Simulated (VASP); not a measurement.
All values below come from optB86b-vdW, VASP's PBE PAW potentials (set 64) (plane waves; VASP).

The input files of a VASP run:

POSCAR:
```
TaC
1.0
  0.0000000000   2.2331809684   2.2331809684
  2.2331809684   0.0000000000   2.2331809684
  2.2331809684   2.2331809684   0.0000000000
Ta C
1 1
Cartesian
  0.0000000000   0.0000000000   0.0000000000
  2.2331809684   2.2331809684   2.2331809684
```

**INCAR**
```
AGGAC=0.0
ALGO=Normal
EDIFF=1E-7
ENCUT=520
GGA=MK
ICHARG=11
ISMEAR=0
LASPH=.TRUE.
LCHARG=.FALSE.
LMAXMIX=6
LORBIT=11
LREAL=.FALSE.
LUSE_VDW=.TRUE.
LWAVE=.FALSE.
NELM=100
PARAM1=0.1234
PARAM2=1.0
PREC=Accurate
SIGMA=0.05
SYSTEM=TaC
```

KPOINTS:
```
k-points along high-symmetry lines
15
Line-mode
Reciprocal
  0.000000   0.000000   0.000000 ! GAMMA
  0.500000   0.000000   0.500000 ! X

  0.500000   0.000000   0.500000 ! X
  0.625000   0.250000   0.625000 ! U

  0.375000   0.375000   0.750000 ! K
  0.000000   0.000000   0.000000 ! GAMMA

  0.000000   0.000000   0.000000 ! GAMMA
  0.500000   0.500000   0.500000 ! L

  0.500000   0.500000   0.500000 ! L
  0.500000   0.250000   0.750000 ! W

  0.500000   0.250000   0.750000 ! W
  0.500000   0.000000   0.500000 ! X
```

POTCAR, in this order: Ta_pv C (PBE.64 set). Program: vasp_std. Read from the step before: CHGCAR.

Output

### OSZICAR
```
       N       E                     dE             d eps       ncg     rms          rms(c)
DAV:   1     0.837182618806E+02    0.83718E+02   -0.83894E+03  1980   0.133E+03
DAV:   2    -0.128830674467E+02   -0.96601E+02   -0.92624E+02  2290   0.314E+02
DAV:   3    -0.158371849209E+02   -0.29541E+01   -0.28128E+01  2555   0.472E+01
DAV:   4    -0.159036463044E+02   -0.66461E-01   -0.64285E-01  2325   0.561E+00
DAV:   5    -0.159050040859E+02   -0.13578E-02   -0.13359E-02  2575   0.621E-01
DAV:   6    -0.159050430971E+02   -0.39011E-04   -0.39006E-04  2459   0.813E-02
DAV:   7    -0.159050436998E+02   -0.60272E-06   -0.60277E-06  2535   0.104E-02
DAV:   8    -0.159050437227E+02   -0.22922E-07   -0.22314E-07  1928   0.170E-03
   1 F= -.15905044E+02 E0= -.15904592E+02  d E =-.902997E-03
```

### OUTCAR
```
 val. band max:        7.5496190481   @ k =   0.0357   0.0357   0.0357

 cond. band min:       7.6100115699   @ k =   0.5000   0.1250   0.6250



 k-point     1 :       0.0000    0.0000    0.0000
  band No.  band energies     occupation
      1     -26.8697      2.00000
      2     -26.8697      2.00000
      3     -26.8697      2.00000
      4      -6.4819      2.00000
      5       6.9095      2.00000
      6       6.9095      2.00000
      7       6.9095      2.00000
      8       7.7699      0.00000
      9       7.7699      0.00000
     10       7.7699      0.00000
     11       8.8854      0.00000

 k-point     2 :       0.0357    0.0000    0.0357
  band No.  band energies     occupation
      1     -26.8783      2.00000
      2     -26.8727      2.00000
      3     -26.8727      2.00000
      4      -6.4342      2.00000
      5       6.7446      2.00000
      6       6.7446      2.00000
      7       6.8494      2.00000
      8       7.0723      2.00000
      9       7.9994      0.00000
     10       7.9994      0.00000
     11       8.9057      0.00000

 k-point     3 :       0.0714    0.0000    0.0714
  band No.  band energies     occupation
      1     -26.9036      2.00000
      2     -26.8818      2.00000
      3     -26.8818      2.00000
      4      -6.2939      2.00000
      5       6.0476      2.00000
      6       6.4641      2.00000
      7       6.4641      2.00000
      8       6.6781      2.00000
      9       8.4709      0.00000
     10       8.4709      0.00000
     11       8.9657      0.00000

 k-point     4 :       0.1071    0.0000    0.1071
  band No.  band energies     occupation
      1     -26.9440      2.00000
      2     -26.8963      2.00000
      3     -26.8963      2.00000
      4      -6.0695      2.00000
      5       5.0552      2.00000
      6       6.2121      2.00000
      7       6.2121      2.00000
      8       6.4182      2.00000
      9       9.0310      0.00000
     10       9.0310      0.00000
...
```

The density is held fixed in this step, so its total energy and stress have no physical meaning. Unless said otherwise, spin-orbit coupling is left out, though it shifts the bands of the heavy elements here.

The compound is TaC in the rock salt structure. It was relaxed first. The electron count is odd and the run is not spin-polarised, which forces a metal.
